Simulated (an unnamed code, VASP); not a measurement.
# BiCl in VASP and in the unnamed code

```
Bi Cl
1.0
     0.00000    3.12146    3.12146
     3.12146    0.00000    3.12146
     3.12146    3.12146    0.00000
Bi Cl
1 1
Cartesian
  0.0000 0.0000 0.0000
  3.1215 3.1215 3.1215
```

The cell was built by a generator and needn't be a form met in nature.

Alike in both runs: functional r2SCAN; k mesh 5 × 5 × 5; occupations tetrahedron; no spin polarisation.

The unnamed code relaxed the structure, and its values are those at the end. VASP's run is a single point on that final structure, the one shown.

|  | VASP | unnamed code |
| --- | --- | --- |
| version | VASP 6.6.1 | unnamed code |
| potentials or method | VASP PAW PBE potentials, release 64 (Bi_d, Cl) | PAW plane waves |
| plane-wave cutoff (eV) | 520 | 500 |
| valence electrons in the cell | 22 | 22 |

|  | VASP | unnamed code | unnamed code less VASP |
| --- | --- | --- | --- |
| gap on the k mesh at the Fermi level (eV) | none | none | - |
| pressure (GPa) | 0.0 | 0.0 | +0.04 |

A gap of «none» marks a metal or a gap that the smearing closes. The unnamed code warned: «band_table_not_solved_further».

Caveats: the PAW data sets were made with another functional, which shifts forces and pressure a little (VASP); spin-orbit coupling is left out, which moves the levels of the heavy elements; tetrahedron occupations give inexact forces and stress in metals.
